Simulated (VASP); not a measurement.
These are PBEsol GGA, VASP's PBE PAW potentials (set 64) (plane waves; VASP) values and carry that method's errors.

The input files of a VASP run:

### POSCAR
```
Ag2O3
1
    0.0000000000     6.4156260003     1.8410738884
    5.2220500194     0.0000000000     1.8410738884
    5.2220500194     6.4156260003     0.0000000000
Ag O
4 6
Direct
  0.7620155470   0.1490509090   0.6162679373
  0.1952211974   0.8408452585   0.4014953183
  0.7773343932   0.6337320627   0.1009490910
  0.6875617743   0.8485046817   0.4091547415
  0.3346006933   0.9583933400   0.5080108518
  0.9630986826   0.3147128565   0.2104839997
  0.0510048851   0.7419891482   0.2916066600
  0.7382955388   0.0395160003   0.9352871435
  0.4278731202   0.4106683956   0.5809326524
  0.6694741681   0.6690673476   0.8393316044
```

**INCAR**
```
ALGO = Normal
DIPOL = 0.123 0.137 0.151
EDIFF = 1E-7
ENCUT = 520
GGA = PS
ISIF = 2
ISMEAR = 0
LASPH = .TRUE.
LCALCPOL = .TRUE.
LCHARG = .FALSE.
LMAXMIX = 4
LREAL = .FALSE.
LWAVE = .FALSE.
NELM = 100
PREC = Accurate
SIGMA = 0.01
SYSTEM = Ag2O3
```

File KPOINTS:
```
Regular mesh
0
Gamma
 7 7 7
```

POTCAR, in this order: Ag O (PBE.64 set). Program: vasp_std.

What VASP printed:

**OSZICAR**
```
       N       E                     dE             d eps       ncg     rms          rms(c)
DAV:   1     0.644904911840E+03    0.64490E+03   -0.43290E+04  9600   0.166E+03
DAV:   2    -0.107714262583E+02   -0.65568E+03   -0.62089E+03 10520   0.400E+02
DAV:   3    -0.586495109100E+02   -0.47878E+02   -0.46933E+02 10848   0.112E+02
DAV:   4    -0.593644296676E+02   -0.71492E+00   -0.71329E+00 10696   0.147E+01
DAV:   5    -0.593751816836E+02   -0.10752E-01   -0.10748E-01 10800   0.166E+00    0.387E+01
DAV:   6    -0.469702635249E+02    0.12405E+02   -0.83161E+01 11624   0.787E+01    0.322E+01
DAV:   7    -0.442099968346E+02    0.27603E+01   -0.13862E+01 10200   0.331E+01    0.146E+01
DAV:   8    -0.445143738345E+02   -0.30438E+00   -0.50988E+00 11008   0.144E+01    0.877E+00
DAV:   9    -0.441173458976E+02    0.39703E+00   -0.67744E-01 13736   0.785E+00    0.340E+00
DAV:  10    -0.440645674559E+02    0.52778E-01   -0.23527E-01 10304   0.310E+00    0.161E+00
DAV:  11    -0.440579237441E+02    0.66437E-02   -0.10480E-01 11048   0.169E+00    0.521E-01
DAV:  12    -0.440555289036E+02    0.23948E-02   -0.53118E-03 14224   0.616E-01    0.208E-01
DAV:  13    -0.440554213613E+02    0.10754E-03   -0.23551E-03 10728   0.311E-01    0.874E-02
DAV:  14    -0.440553756356E+02    0.45726E-04   -0.34649E-04 10736   0.110E-01    0.319E-02
DAV:  15    -0.440553736966E+02    0.19390E-05   -0.41770E-05 11016   0.439E-02    0.181E-02
DAV:  16    -0.440553745852E+02   -0.88861E-06   -0.96587E-06 10800   0.182E-02    0.513E-03
DAV:  17    -0.440553744679E+02    0.11733E-06   -0.10058E-06 10872   0.704E-03    0.197E-03
DAV:  18    -0.440553744515E+02    0.16418E-07   -0.15512E-07  6896   0.312E-03
   1 F= -.44055374E+02 E0= -.44055374E+02  d E =-.118927E-30
```

File OUTCAR:
```
------------------------ aborting loop because EDIFF is reached ----------------------------------------
  FORCE on cell =-STRESS in cart. coord.  units (eV):
  Direction    XX          YY          ZZ          XY          YZ          ZX
  --------------------------------------------------------------------------------------
  Total        3.2754301     -0.1465160      0.2424968      0.0000000     -3.2610522      0.0000000
  in kB       42.5400154     -1.9028933      3.1494537      0.0000000    -42.3532806      0.0000000
  external PRESSURE =      14.5955253 kB  Pullay stress =       0.0000000 kB
  volume of cell :      123.36
      direct lattice vectors                 reciprocal lattice vectors
     0.000000000  6.415626000  1.841073888    -0.095747838  0.077934718  0.271580626
     5.222050019  0.000000000  1.841073888     0.095747838 -0.077934718  0.271580626
     5.222050019  6.415626000  0.000000000     0.095747838  0.077934718 -0.271580626
 POSITION                                       TOTAL-FORCE (eV/Angst)
 -----------------------------------------------------------------------------------
      3.99653      8.84255      1.67734         1.869976      1.635329      1.073403
      6.48756      3.82831      1.90747         0.103752     -0.012457     -0.093763
      3.83654      5.63474      2.59788        -1.869976      1.635329      1.073403
      6.56756      7.03612      2.82801        -0.103752     -0.012457     -0.093763
      7.65764      5.40588      2.38050         0.014071     -0.376804     -0.383867
      2.74260      7.52927      2.35255        -0.250925     -1.692165      0.062933
      5.39749      2.19807      1.45996        -0.014071     -0.376804     -0.383867
      5.09047     10.73708      1.43201         0.250925     -1.692165      0.062933
      5.17819      6.47212      1.54382         0.932220      0.446097     -0.658707
      7.87693      9.67993      2.46435        -0.932220      0.446097     -0.658707
 -----------------------------------------------------------------------------------
    total drift:                                0.000016     -0.000195     -0.000544
  FREE ENERGIE OF THE ION-ELECTRON SYSTEM (eV)
  ---------------------------------------------------
  free  energy   TOTEN  =       -44.0553744515 eV

  energy  without entropy=      -44.0553744515  energy(sigma->0) =      -44.05537445

            Ionic dipole moment: p[ion]=(    41.56752   -13.92191   -36.91521 ) |e| Angst

 Total electronic dipole moment: p[elc]=(    -0.00000   -12.03540     0.12233 ) |e| Angst
```
(Selected blocks of OUTCAR.)

The structure comes from a computed database's Ag2O3 entry (Fdd2); how it stands against other phases isn't given here. It was relaxed first, then its atoms were moved halfway towards a centrosymmetric arrangement, as a point on a polarization path. The cell as run is thus not at equilibrium, hence the large forces, and has space group Cc.
